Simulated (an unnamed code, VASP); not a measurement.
# Zn2SeS ([001] superlattice of 2 + 2 monolayers (invented)): VASP beside the unnamed code

One calculation is typed for both programs; each brings its own data sets. How far apart do they land? The cell is generated by rule, not measured, and may not be a known phase. The cell is taken from a series of runs on this material, whose earlier steps may have relaxed, scaled, displaced or heated it; both programs get it as it stands.

Main program and level: unnamed code; plane waves, with VASP 6.6.1 beside it; r2SCAN.

## (1) The starting structure

The structure is tetragonal, space group P-4m2 (No. 115). The conventional cell has a = 3.917 Å, b = 3.917 Å, c = 11.080 Å, α = 90.00°, β = 90.00°, γ = 90.00°. Nearest to Zn lie 2 Se at 2.40 Å and 2 S at 2.40 Å. Nearest to Zn lie 4 Se at 2.40 Å. Nearest to Zn lie 4 S at 2.40 Å. Nearest to Se lie 4 Zn at 2.40 Å. Nearest to S lie 4 Zn at 2.40 Å. Farther neighbours and most contacts between anions are not listed.

## (2) VASP: relaxation of cell and atoms, r2SCAN

The relaxed volume is the usual yardstick between codes: in a stiff, nearly cubic crystal its relative difference is about their pressure difference at one cell divided by the bulk modulus.

Lines of VASP's logs that name or quote its potential files are left out.

Input file INCAR:

```
SYSTEM = Zn2SeS
PREC = Accurate
ENCUT = 550
EDIFF = 1E-07
NELM = 120
ISMEAR = 0
SIGMA = 0.1
LREAL = .FALSE.
ALGO = Normal
METAGGA = R2SCAN
LASPH = .TRUE.
NBANDS = 44
LORBIT = 11
LWAVE = .FALSE.
LCHARG = .FALSE.
ISIF = 3
IBRION = 2
NSW = 80
EDIFFG = -0.005
GGA_COMPAT = .FALSE.
NELMIN = 4
EFERMI = MIDGAP
LMIXTAU = .TRUE.
KPAR = 2
```

Input file POSCAR:

```
Zn2SeS
1.0
    3.9173720000      0.0000000000      0.0000000000
    0.0000000000      3.9173720000      0.0000000000
    0.0000000000      0.0000000000     11.0800000000
Zn Se S
4 2 2
Direct
    0.0000000000      0.0000000000      0.7500000000
    0.5000000000      0.5000000000      0.0000000000
    0.0000000000      0.0000000000      0.2500000000
    0.5000000000      0.5000000000      0.5000000000
    0.0000000000      0.5000000000      0.8750000000
    0.5000000000      0.0000000000      0.1250000000
    0.0000000000      0.5000000000      0.3750000000
    0.5000000000      0.0000000000      0.6250000000
```

Input file KPOINTS:

```
Automatic mesh
0
Gamma
6 6 2
0 0 0
```

PAW data sets: Zn, Se and S (PBE family, release 64).

Launch:

```
> mpirun -np 2 vasp_std
```

Numbers of over 12 decimals in the logs are rounded to 6 here.

Output:

```text
[banner, memory and clock lines left out]
running    2 mpi-ranks, on    1 nodes
 distrk:  each k-point on    1 cores,    2 groups
 distr:  one band on    1 cores,    1 groups

 POSCAR found type information on POSCAR ZnSeS
 POSCAR found :  3 types and       8 ions
|                                                                             |
|               ----> ADVICE to this user running VASP <----                  |
|                                                                             |
|     You enforced a specific xc type in the INCAR file but a different       |
|     [... a line on the potential file left out ...]
|     I HOPE YOU KNOW WHAT YOU ARE DOING!                                     |
|                                                                             |

 LDA part: xc-table for (None), standard interpolation
 POSCAR, INCAR and KPOINTS ok, starting setup
 FFT: planning ... GRIDC
 FFT: planning ... GRID_SOFT
 FFT: planning ... GRID
 WAVECAR not read
 entering main loop
       N       E                     dE             d eps       ncg     rms          rms(c)
DAV:   1     0.533081969842E+03    0.53308E+03   -0.35040E+04  1760   0.204E+03
DAV:   2    -0.186492334681E+02   -0.55173E+03   -0.53597E+03  1768   0.460E+02
DAV:   3    -0.955972963906E+02   -0.76948E+02   -0.76001E+02  1956   0.159E+02
DAV:   4    -0.990289486487E+02   -0.34317E+01   -0.34194E+01  2072   0.326E+01
DAV:   5    -0.990710681304E+02   -0.42119E-01   -0.42086E-01  2020   0.366E+00    0.120E+01
DAV:   6    -0.935094393745E+02    0.55616E+01   -0.59297E+00  2380   0.472E+01    0.106E+01
DAV:   7    -0.879055454105E+02    0.56039E+01   -0.20093E+00  1844   0.106E+01    0.488E+00
DAV:   8    -0.906522021186E+02   -0.27467E+01   -0.73443E-01  1764   0.659E+00    0.126E+00
DAV:   9    -0.844225043208E+02    0.62297E+01   -0.24161E+00  1828   0.101E+01    0.215E+00
DAV:  10    -0.873222237479E+02   -0.28997E+01   -0.15362E+00  1768   0.791E+00    0.349E-01
DAV:  11    -0.873270644993E+02   -0.48408E-02   -0.56858E-02  1996   0.160E+00    0.412E-01
DAV:  12    -0.873067655200E+02    0.20299E-01   -0.37732E-03  1852   0.406E-01    0.350E-01
DAV:  13    -0.872561804827E+02    0.50585E-01   -0.82896E-03  1792   0.908E-01    0.375E-01
DAV:  14    -0.873414468849E+02   -0.85266E-01   -0.28790E-02  1772   0.102E+00    0.204E-01
[...]
DAV:  33    -0.873460726571E+02    0.13189E-05   -0.76699E-07  2036   0.135E-02    0.287E-02
DAV:  34    -0.873460747275E+02   -0.20704E-05   -0.72373E-07  1792   0.877E-03    0.195E-02
DAV:  35    -0.873460776038E+02   -0.28763E-05   -0.16917E-06  2244   0.186E-02    0.726E-03
DAV:  36    -0.873460780392E+02   -0.43546E-06   -0.65431E-07  1776   0.527E-03    0.342E-03
DAV:  37    -0.873460789555E+02   -0.91624E-06   -0.43742E-08  1004   0.226E-03    0.172E-03
DAV:  38    -0.873460792222E+02   -0.26672E-06   -0.28746E-08   916   0.123E-03    0.145E-03
DAV:  39    -0.873460796283E+02   -0.40608E-06   -0.15144E-08   916   0.197E-03    0.603E-04
DAV:  40    -0.873460796839E+02   -0.55637E-07   -0.19256E-08   916   0.839E-04
   1 F= -.87346080E+02 E0= -.87346080E+02  d E =-.873461E+02
[... from here on, the cycles between the ionic steps are left out ...]
   7 F= -.87473644E+02 E0= -.87473644E+02  d E =-.406084E-01
   8 F= -.87474400E+02 E0= -.87474400E+02  d E =-.413646E-01
   9 F= -.87475519E+02 E0= -.87475519E+02  d E =-.111836E-02
  10 F= -.87476505E+02 E0= -.87476505E+02  d E =-.210445E-02
  11 F= -.87476474E+02 E0= -.87476474E+02  d E =-.207348E-02
  12 F= -.87476483E+02 E0= -.87476483E+02  d E =-.208210E-02
  13 F= -.87476531E+02 E0= -.87476531E+02  d E =-.488574E-04
 trial-energy change:   -0.000049  1 .order   -0.000059   -0.000101   -0.000017
 step:   1.6793(harm=  1.6793)  dis= 0.00163  next Energy=   -87.476544 (dE=-0.611E-04)
 bond charge predicted
       N       E                     dE             d eps       ncg     rms          rms(c)
DAV:   1    -0.874765317363E+02   -0.29190E-06   -0.30634E-04  1816   0.783E-02    0.102E-02
DAV:   2    -0.874765290876E+02    0.26486E-05   -0.22435E-05  2120   0.380E-02    0.448E-03
DAV:   3    -0.874765296369E+02   -0.54925E-06   -0.13071E-06  1908   0.105E-02    0.363E-03
DAV:   4    -0.874765299422E+02   -0.30533E-06   -0.17217E-07  1228   0.691E-03    0.157E-03
DAV:   5    -0.874765305128E+02   -0.57059E-06   -0.90556E-08   924   0.517E-03    0.568E-04
DAV:   6    -0.874765307238E+02   -0.21098E-06   -0.41381E-08   904   0.243E-03    0.323E-04
DAV:   7    -0.874765307715E+02   -0.47767E-07   -0.11161E-08   904   0.181E-03
  14 F= -.87476531E+02 E0= -.87476531E+02  d E =-.481697E-04
 curvature:  -0.87 expect dE=-0.132E-05 dE for cont linesearch -0.213E-08
 trial: gam=-0.01611 g(F)=  0.101E-05 g(S)=  0.516E-06 ort = 0.430E-06 (trialstep = 0.145E+01)
 search vector abs. value=  0.153E-05
 reached required accuracy - stopping structural energy minimisation
```

From OUTCAR (step 2):

```text
ion  position               nearest neighbor table
   1  0.000  0.000  0.750-   5 2.40   8 2.40   5 2.40   8 2.40
   2  0.500  0.500  0.000-   5 2.40   6 2.40   6 2.40   5 2.40
   3  0.000  0.000  0.250-   6 2.40   7 2.40   7 2.40   6 2.40
   4  0.500  0.500  0.500-   7 2.40   8 2.40   8 2.40   7 2.40
   5  0.000  0.500  0.875-   1 2.40   2 2.40   1 2.40   2 2.40
   6  0.500  0.000  0.125-   2 2.40   3 2.40   2 2.40   3 2.40
   7  0.000  0.500  0.375-   3 2.40   4 2.40   3 2.40   4 2.40
   8  0.500  0.000  0.625-   1 2.40   4 2.40   4 2.40   1 2.40

  LATTYP: Found a simple tetragonal cell.
 ALAT       =     3.9173720000
 C/A-ratio  =     2.8284268127

 Subroutine GETGRP returns: Found  8 space group operations
 (whereof  8 operations were pure point group operations)

The static configuration has the point symmetry D_2d.

 Found     20 irreducible k-points:

   k-points           NKPTS =     20   k-points in BZ     NKDIM =     20   number of bands    NBANDS=     44

   dimension x,y,z NGX =    30 NGY =   30 NGZ =   90
   dimension x,y,z NGXF=    60 NGYF=   60 NGZF=  180

   ENCUT  =  550.0 eV  40.42 Ry    6.36 a.u.   7.49  7.49 21.19*2*pi/ulx,y,z

   NELECT =      72.0000    total number of electrons

 k-points in reciprocal lattice and weights: Automatic mesh
   0.00000000  0.00000000  0.00000000       0.014
   0.16666667  0.00000000  0.00000000       0.056
   0.33333333  0.00000000  0.00000000       0.056
   0.50000000  0.00000000  0.00000000       0.028
   0.16666667  0.16666667  0.00000000       0.056
   0.33333333  0.16666667  0.00000000       0.111
   0.50000000  0.16666667  0.00000000       0.056
   0.33333333  0.33333333  0.00000000       0.056
   0.50000000  0.33333333  0.00000000       0.056
[...]
0.50000000  0.33333333  0.50000000       0.056
   0.50000000  0.50000000  0.50000000       0.014

 average (electrostatic) potential at core
       1 -42.2155       2 -42.1772       3 -42.2155       4 -42.2471       5 -59.9189
       6 -59.9189       7 -92.0771       8 -92.0771

 E-fermi :   2.7618

 k-point     1 :       0.0000    0.0000    0.0000
  band No.  band energies     occupation
    ...
     32       0.4397      2.00000
     33       0.4397      2.00000
     34       1.5722      2.00000
     35       1.6723      2.00000
     36       1.6723      2.00000
     37       3.8513      0.00000
     38       5.0942      0.00000
     39       5.6332      0.00000
     40       6.2710      0.00000
     41       6.3189      0.00000
    ...

 k-point     2 :       0.1667    0.0000    0.0000
  band No.  band energies     occupation
    ...
     32       0.3467      2.00000
     33       0.5436      2.00000
     34       0.5553      2.00000
     35       1.1669      2.00000
     36       1.6021      2.00000
     37       4.8675      0.00000
     38       5.4983      0.00000
     39       6.1421      0.00000
     40       6.1910      0.00000
     41       6.6787      0.00000
    ...

 k-point     3 :       0.3333    0.0000    0.0000
  band No.  band energies     occupation
    ...
     32       0.4282      2.00000
     33       0.5381      2.00000
     34       0.5505      2.00000
     35       0.7905      2.00000
     36       1.3737      2.00000
     37       5.4034      0.00000
     38       5.4503      0.00000
     39       6.0510      0.00000
     40       6.1916      0.00000
     41       7.9549      0.00000
    ...

  Total        0.0031673      0.0031673      0.0080903      0.0000000      0.0000000     -0.0000000
  in kB        0.0300484      0.0300484      0.0767539      0.0000000      0.0000000     -0.0000000
  external PRESSURE =       0.0456169 kB  Pullay stress =       0.0000000 kB

  energy-cutoff  :      550.00
  volume of cell :      168.88
      direct lattice vectors                 reciprocal lattice vectors
     3.910056475  0.000000000 -0.000000000     0.255750782  0.000000000  0.000000000
     0.000000000  3.910056475  0.000000000     0.000000000  0.255750782  0.000000000
    -0.000000000  0.000000000 11.046032663     0.000000000  0.000000000  0.090530241

 POSITION                                       TOTAL-FORCE (eV/Angst)
 -----------------------------------------------------------------------------------
     -0.00000      0.00000      8.13555        -0.000000      0.000000      0.000644
      1.95503      1.95503      0.00000        -0.000000      0.000000      0.000000
     -0.00000      0.00000      2.91048         0.000000      0.000000     -0.000644
      1.95503      1.95503      5.52302        -0.000000     -0.000000      0.000000
     -0.00000      1.95503      9.59164        -0.000000      0.000000      0.002222
      1.95503      0.00000      1.45439         0.000000      0.000000     -0.002222
     -0.00000      1.95503      4.21716         0.000000     -0.000000     -0.002262
      1.95503      0.00000      6.82887        -0.000000      0.000000      0.002262
 -----------------------------------------------------------------------------------
    total drift:                                0.000000      0.000000      0.000000

  FREE ENERGIE OF THE ION-ELECTRON SYSTEM (eV)
  ---------------------------------------------------
  free  energy   TOTEN  =       -87.4765307715 eV

  energy  without entropy=      -87.4765307715  energy(sigma->0) =      -87.47653077

 reached required accuracy - stopping structural energy minimisation

 total charge
# of ion       s       p       d       tot
------------------------------------------
    1        0.506   0.460   9.811  10.777
    2        0.516   0.460   9.805  10.781
    3        0.506   0.460   9.811  10.777
    4        0.496   0.462   9.816  10.774
    5        1.429   2.499   0.031   3.960
    6        1.429   2.499   0.031   3.960
    7        1.304   2.455   0.000   3.759
    8        1.304   2.455   0.000   3.759
--------------------------------------------------
tot          7.489  11.751  39.306  58.546

[... 3 further parts left out ...]
```

CONTCAR:

```
Zn2SeS
   1.00000000000000
     3.9100564753653209    0.0000000000000000   -0.0000000000000000
     0.0000000000000000    3.9100564753653209    0.0000000000000000
    -0.0000000000000000    0.0000000000000000   11.0460326626318537
  Zn              Se              S
     4     2     2
Direct
     0.0000000000000000    0.0000000000000000    0.7365134746398162
     0.5000000000000000    0.5000000000000000    0.0000000000000000
     0.0000000000000000    0.0000000000000000    0.2634865253601839
     0.5000000000000000    0.5000000000000000    0.5000000000000000
     0.0000000000000000    0.5000000000000000    0.8683332910036199
     0.5000000000000000    0.0000000000000000    0.1316667089963801
     0.0000000000000000    0.5000000000000000    0.3817808316915762
     0.5000000000000000    0.0000000000000000    0.6182191683084236
```

The PAW data sets were made with PBE, which is usual practice but a small mismatch for other functionals. The run keeps the 8 symmetry operations of its start, so it cannot find a distortion of lower symmetry.

(Continued in part 2 of 2.)

[Lines on the potential files, build, host, timing and source positions are cut from VASP's logs without a mark.]

[Logs are printed without paths, hosts, clocks, repeated set-up lines and the standing remarks that a program may print on its own settings, such as how far it seeks lower states.]

[Hosts, paths, dates, database ids (printed as entryN), source tags and the programs' standing remarks are cut or masked in the printed files.]

[VASP runs that did not converge can be left out without a line of their own.]
